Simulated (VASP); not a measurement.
All values below come from PBEsol GGA, VASP's PBE PAW potentials (set 64) (plane waves; VASP).

A VASP calculation is set up with these files.

File POSCAR:
```
Tl
1.0
  1.7092119104  -2.9604419797   0.0000000000
  1.7092119104   2.9604419797   0.0000000000
  0.0000000000   0.0000000000   5.4011100259
Tl
2
Cartesian
  1.7092119104   0.9868159669   1.3502775065
  1.7092119104  -0.9868159669   4.0508325194
```

INCAR:
```
ALGO = Normal
EDIFF = 1E-7
EDIFFG = -0.01
ENCUT = 480
GGA = PS
IBRION = 2
ISIF = 3
ISMEAR = 1
LASPH = .True.
LCHARG = .False.
LMAXMIX = 4
LREAL = .False.
LWAVE = .False.
NELM = 100
NSW = 40
PREC = Accurate
PSTRESS = 20
SIGMA = 0.1
SYSTEM = Tl
```

**KPOINTS**
```
Automatic mesh
0
Gamma
12 12 6
0 0 0
```

POTCAR, in this order: Tl_d (PBE.64 set). Program: vasp_std.

Unless said otherwise, spin-orbit coupling is left out, though it shifts the bands of the heavy elements here.

### Question
Predict the energy per atom (σ→0, without the pressure–volume term) and band gap (on the k-mesh).

### Answer

```yaml
energy per atom (σ→0): -2.626 eV/atom
band gap (on the k-mesh): none (metal, semimetal or under 0.01 eV)
```

### OSZICAR
```
...
DAV:   5    -0.533414598420E+01   -0.11520E-03   -0.11520E-03  2980   0.260E-01    0.351E+00
DAV:   6    -0.526453923592E+01    0.69607E-01   -0.13347E-01  2725   0.319E+00    0.242E+00
DAV:   7    -0.525220290491E+01    0.12336E-01   -0.53294E-02  2762   0.200E+00    0.872E-01
DAV:   8    -0.525116312226E+01    0.10398E-02   -0.38016E-03  2722   0.527E-01    0.519E-02
DAV:   9    -0.525116430798E+01   -0.11857E-05   -0.18853E-05  3084   0.419E-02    0.105E-02
DAV:  10    -0.525116626618E+01   -0.19582E-05   -0.28572E-06  2751   0.166E-02    0.133E-03
DAV:  11    -0.525116634287E+01   -0.76689E-07   -0.31692E-07  2528   0.462E-03
   1 F= -.45688514E+01 E0= -.45689168E+01  d E =-.456885E+01
```

F and E0 in the last line of OSZICAR include the pressure–volume term, so they are enthalpies of the two-atom cell. The crystal is elemental Tl in the hcp structure. It was relaxed first under an external pressure of 2 GPa.
